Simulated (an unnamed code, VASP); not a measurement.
# Cross-check of HfS2 between VASP and the unnamed code, part 2 of 2

Wanted: the spread between two codes on one cell, functional and k mesh. Of the first pair: The structure shown is the start of the unnamed-code relaxation below; VASP solves that cell, so the two are compared at the walk's first step.

VASP 6.6.1 and the unnamed code.

So far: The starting structure; the unnamed code: relaxation, PBE with D3(BJ); VASP: single point, PBE with D3(BJ), start cell, pair 1.

## 3. VASP: single point, PBE with D3(BJ), start cell, pair 1 (continued)

Level of this step: PBE with D3(BJ); plane waves and PAW (S, Hf_pv) (VASP).

Numbers of over 12 decimals in the logs are rounded to 6 here.

From OUTCAR (step 3):

```text
ion  position               nearest neighbor table
   1  0.333  0.667  0.000-   3 2.56   3 2.56   3 2.56
   2  0.667  0.333  0.496-   3 2.56   3 2.56   3 2.56
   3  0.000  0.000  0.248-   2 2.56   1 2.56   2 2.56   2 2.56   1 2.56   1 2.56

  LATTYP: Found a hexagonal cell.
 ALAT       =     3.6550000000
 C/A-ratio  =     1.6005471956

 Subroutine GETGRP returns: Found 12 space group operations
 (whereof  6 operations were pure point group operations)

The static configuration has the point symmetry C_3v.
 The point group associated with its full space group is D_3d.

 Found     35 irreducible k-points:

   k-points           NKPTS =     35   k-points in BZ     NKDIM =     35   number of bands    NBANDS=     17

   dimension x,y,z NGX =    24 NGY =   24 NGZ =   40
   dimension x,y,z NGXF=    48 NGYF=   48 NGZF=   80

   ENCUT  =  400.0 eV  29.40 Ry    5.42 a.u.   5.96  5.96  9.54*2*pi/ulx,y,z

   NELECT =      22.0000    total number of electrons

 k-points in reciprocal lattice and weights: Automatic mesh
   0.00000000  0.00000000  0.00000000       0.004
   0.12500000  0.00000000  0.00000000       0.023
   0.25000000  0.00000000  0.00000000       0.023
   0.37500000  0.00000000  0.00000000       0.023
   0.50000000  0.00000000  0.00000000       0.012
   0.12500000  0.12500000  0.00000000       0.023
   0.25000000  0.12500000  0.00000000       0.047
   0.37500000  0.12500000  0.00000000       0.047
   0.25000000  0.25000000  0.00000000       0.023
[...]
0.25000000  0.25000000  0.50000000       0.023
   0.37500000  0.25000000  0.50000000       0.023

 average (electrostatic) potential at core
       1 -87.2624       2 -87.2624       3 -39.4227

 E-fermi :   3.7997

 k-point     1 :       0.0000    0.0000    0.0000
  band No.  band energies     occupation
    ...
      7       0.4826      2.00000
      8       0.4826      2.00000
      9       3.1148      2.00000
     10       3.1148      2.00000
     11       3.2942      2.00000
     12       5.1825      0.00000
     13       5.1825      0.00000
     14       5.7886      0.00000
     15       8.5087      0.00000
     16       8.5087      0.00000
    ...

 k-point     2 :       0.1250    0.0000    0.0000
  band No.  band energies     occupation
    ...
      7       0.3035      2.00000
      8       0.5721      2.00000
      9       2.1048      2.00000
     10       2.7262      2.00000
     11       3.2569      2.00000
     12       5.1601      0.00000
     13       5.6483      0.00000
     14       6.0605      0.00000
     15       8.1493      0.00000
     16       8.5031      0.00000
    ...

 k-point     3 :       0.2500    0.0000    0.0000
  band No.  band energies     occupation
    ...
      7       0.0566      2.00000
      8       0.5769      2.00000
      9       0.7492      2.00000
     10       2.1736      2.00000
     11       2.7468      2.00000
     12       4.8232      0.00000
     13       6.3606      0.00000
     14       6.6239      0.00000
     15       8.6318      0.00000
     16       8.7621      0.00000
    ...

 Edisp (eV)   -0.97701

  Total      -1.44329    -1.44329    -0.88699     0.00000     0.00000    -0.00000
  in kB     -34.16669   -34.16670   -20.99748     0.00000     0.00000    -0.00000
  external pressure =      -29.78 kB  Pullay stress =        0.00 kB

  energy-cutoff  :      400.00
  volume of cell :       67.68
      direct lattice vectors                 reciprocal lattice vectors
     3.655000000  0.000000000  0.000000000     0.273597811  0.157961763  0.000000000
    -1.827500000  3.165323000  0.000000000     0.000000000  0.315923525  0.000000000
     0.000000000  0.000000000  5.850000000     0.000000000  0.000000000  0.170940171

 POSITION                                       TOTAL-FORCE (eV/Angst)
 -----------------------------------------------------------------------------------
      0.00000      2.11022      0.00000         0.000000      0.000000      0.216403
      1.82750      1.05511      2.90000        -0.000000      0.000000     -0.216403
      0.00000      0.00000      1.45000         0.000000     -0.000000     -0.000000
 -----------------------------------------------------------------------------------
    total drift:                               -0.000000     -0.000000     -0.000029

  FREE ENERGIE OF THE ION-ELECTRON SYSTEM (eV)
  ---------------------------------------------------
  free  energy   TOTEN  =       -23.8617813658 eV

  energy  without entropy=      -23.8617813658  energy(sigma->0) =      -23.86178137

 total charge
# of ion       s       p       d       tot
------------------------------------------
    1        1.342   2.420   0.000   3.762
    2        1.342   2.420   0.000   3.762
    3        0.307   6.506   1.409   8.221
--------------------------------------------------
tot          2.991  11.345   1.409  15.745

[... 3 further parts left out ...]
```

Harder data sets than Hf_pv exist (the GW ones), and pressures, volumes and forces can shift noticeably with them.

## 4. Comparison

Known differences besides the potentials themselves: fixed occupations in the unnamed code, narrow Gaussian smearing in VASP; the data sets hold 38 valence electrons in the unnamed code (on its default PAW (the set named soft_2) files) and 22 in VASP; the cutoff is 420 eV in the unnamed code and 400 eV in VASP. Total energies have different zeros and are not compared.

Forces (eV/Å; atoms numbered as in POSCAR):

| atom | unnamed code x, y, z | VASP x, y, z |
| --- | --- | --- |
| S1 | 0.000, 0.000, 0.153 | 0.000, 0.000, 0.216 |
| S2 | 0.000, 0.000, -0.153 | 0.000, 0.000, -0.216 |
| Hf3 | 0.000, 0.000, 0.000 | 0.000, 0.000, 0.000 |

The forces differ by 30 meV/Å r.m.s., which is 29.2 % of the r.m.s. force of 0.102 eV/Å (both taken over all components).

## 5. The unnamed code: relaxation, PBE with D3(BJ)

This run makes the geometry at which the two programs are then compared. The cell compared in this pair holds 66.29 Å³, against 67.68 Å³ for the pair before.

The structure compared here is the end of the unnamed-code relaxation.

This is the run of step 2 again, met here at its other cell.

## 6. VASP: single point, PBE with D3(BJ), cell relaxed in part, pair 2

The same cell, functional and mesh now go to VASP, with its own data sets.

INCAR

```
SYSTEM = HfS2
PREC = Accurate
ENCUT = 500
EDIFF = 1E-06
NELM = 120
ISMEAR = 0
SIGMA = 0.01
LREAL = .FALSE.
ALGO = Normal
GGA = PE
IVDW = 12
NBANDS = 17
LASPH = .TRUE.
LORBIT = 11
LWAVE = .FALSE.
LCHARG = .FALSE.
ISIF = 2
GGA_COMPAT = .FALSE.
EFERMI = MIDGAP
```

POSCAR

```
HfS2
1.0
    3.6550000000      0.0000000000      0.0000000000
   -1.8275000000      3.1653228508      0.0000000000
    0.0000000000      0.0000000000      5.7302025531
S Hf
2 1
Direct
    0.3333333333      0.6666666667      0.9976967006
    0.6666666667      0.3333333333      0.4980297952
    0.0000000000      0.0000000000      0.2478632479
```

KPOINTS

```
Automatic mesh
0
Gamma
8 8 4
0 0 0
```

PAW data sets: S and Hf_pv (PBE family, release 64).

The run is started by

```
mpirun -np 1 vasp_std
```

What it wrote:

```text
[... set-up lines as in an earlier step ...]
 entering main loop
       N       E                     dE             d eps       ncg     rms          rms(c)
DAV:   1     0.892663289893E+02    0.89266E+02   -0.10980E+04  1190   0.113E+03
DAV:   2    -0.197716960160E+02   -0.10904E+03   -0.10687E+03  1543   0.238E+02
DAV:   3    -0.246652189489E+02   -0.48935E+01   -0.48806E+01  1594   0.449E+01
DAV:   4    -0.247221009059E+02   -0.56882E-01   -0.56852E-01  1691   0.560E+00
[...]
DAV:  12    -0.228695179575E+02    0.10884E-05   -0.20347E-05  1515   0.245E-02    0.237E-02
DAV:  13    -0.228695198754E+02   -0.19178E-05   -0.50067E-06  1521   0.127E-02    0.546E-03
DAV:  14    -0.228695199896E+02   -0.11422E-06   -0.61943E-07  1057   0.483E-03
   1 F= -.23869698E+02 E0= -.23869698E+02  d E =0.000000E+00
```

Parts of OUTCAR (step 6):

```text
 Edisp (eV)   -1.00018

  Total      -1.14407    -1.14407    -0.18662     0.00000    -0.00000    -0.00000
  in kB     -27.64957   -27.64957    -4.51010     0.00000    -0.00000    -0.00000
  external pressure =      -19.94 kB  Pullay stress =        0.00 kB

 POSITION                                       TOTAL-FORCE (eV/Angst)
 -----------------------------------------------------------------------------------
     -0.00000      2.11022      5.71700         0.000000      0.000000      0.065402
      1.82750      1.05511      2.85381        -0.000000      0.000000     -0.065402
      0.00000      0.00000      1.42031        -0.000000      0.000000     -0.000000
 -----------------------------------------------------------------------------------
    total drift:                                0.000000      0.000000     -0.000015

  FREE ENERGIE OF THE ION-ELECTRON SYSTEM (eV)
  ---------------------------------------------------
  free  energy   TOTEN  =       -23.8696981119 eV

  energy  without entropy=      -23.8696981119  energy(sigma->0) =      -23.86969811

[... 1 part as in an earlier step ...]

[... 2 further parts left out ...]
[key lines of the parts left out:]
E-fermi :   4.0654
```

The run ends at a pressure of -1.99 GPa, with forces up to 0.065 eV/Å.

## 7. Side by side

What differs besides the data sets and the points named for the pairs above, as far as they apply: the data sets hold 38 valence electrons in the unnamed code (on its default PAW (the set named soft_2) files) and 22 in VASP; the cutoff is 420 eV in the unnamed code and 500 eV in VASP; the unnamed code's pressure holds a Pulay correction, VASP's none. Total energies have different zeros and are not compared.

Compared:

| quantity | unnamed code | VASP | difference |
| --- | --- | --- | --- |
| pressure (GPa) | -1.40 | -1.99 | +0.59 |
| gap on the k mesh (eV) | 0.919 | 0.940 | -0.021 |

Forces (eV/Å; atoms numbered as in POSCAR):

| atom | unnamed code x, y, z | VASP x, y, z |
| --- | --- | --- |
| S1 | 0.000, 0.000, 0.000 | 0.000, 0.000, 0.065 |
| S2 | 0.000, 0.000, 0.000 | 0.000, 0.000, -0.065 |
| Hf3 | 0.000, 0.000, 0.000 | 0.000, 0.000, 0.000 |

The forces differ by 31 meV/Å r.m.s., where the r.m.s. force is 0.000 eV/Å in the unnamed code and 0.031 eV/Å in VASP: the atoms lie near their places of rest in the unnamed code, so a percentage would say little (all taken over all components). A gap on the mesh is an upper bound, since the band edges may lie between its points; neither run holds spin-orbit coupling, which can move the band edges of a compound of Hf.

## 8. Outcome

| Item | Value |
| --- | --- |
| r.m.s. force difference (single point, PBE with D3(BJ), start cell, pair 1) | 30 meV/Å |
| r.m.s. force difference (single point, PBE with D3(BJ), cell relaxed in part, pair 2) | 31 meV/Å |
| difference in pressure (single point, PBE with D3(BJ), cell relaxed in part, pair 2) | 0.59 GPa |

The r.m.s. force difference is 31 meV/Å (single point, PBE with D3(BJ), cell relaxed in part, pair 2), beyond the 12 meV/Å picked in this series as the mark of a large difference. The data sets hold unlike numbers of valence electrons (38 in the unnamed code and 22 in VASP), so part of the differences may come from the potentials. What causes the difference of the single point, PBE with D3(BJ), start cell, pair 1 pair stays open here. What causes the difference of the single point, PBE with D3(BJ), cell relaxed in part, pair 2 pair stays open here. How closely two codes agree says nothing of how well the functional describes the real material.

[Lines on the potential files, build, host, timing and source positions are cut from VASP's logs without a mark.]

[Logs are printed without paths, hosts, clocks, repeated set-up lines and the standing remarks that a program may print on its own settings, such as how far it seeks lower states.]

[Hosts, paths, dates, database ids (printed as entryN), source tags and the programs' standing remarks are cut or masked in the printed files.]

[VASP runs that did not converge can be left out without a line of their own.]
